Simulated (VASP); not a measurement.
All values below come from RPBE GGA, VASP's PBE PAW potentials (set 64) (plane waves; VASP). For the first row: Settings: 520 eV cut-off, 8×8×8 Γ-centred mesh, Gaussian smearing of 0.050 eV, potentials Zn S.

```tsv
system	energy (eV/atom)
ZnS (zinc blende)	-3.1029
Zn atom	-0.0114
S atom	-1.1254
```

Atoms are spin-polarised in a large box without symmetry, with the spin fixed by Hund's rule, and may not be in the lowest state of each functional; no zero-point energy is added.

Q: What is the cohesive energy per atom of ZnS?

A: The references average (1×(-0.0114) + 1×(-1.1254))/2 = -0.5684 eV, so the cohesive energy is -0.5684 − (-3.1029) = 2.534 eV/atom.
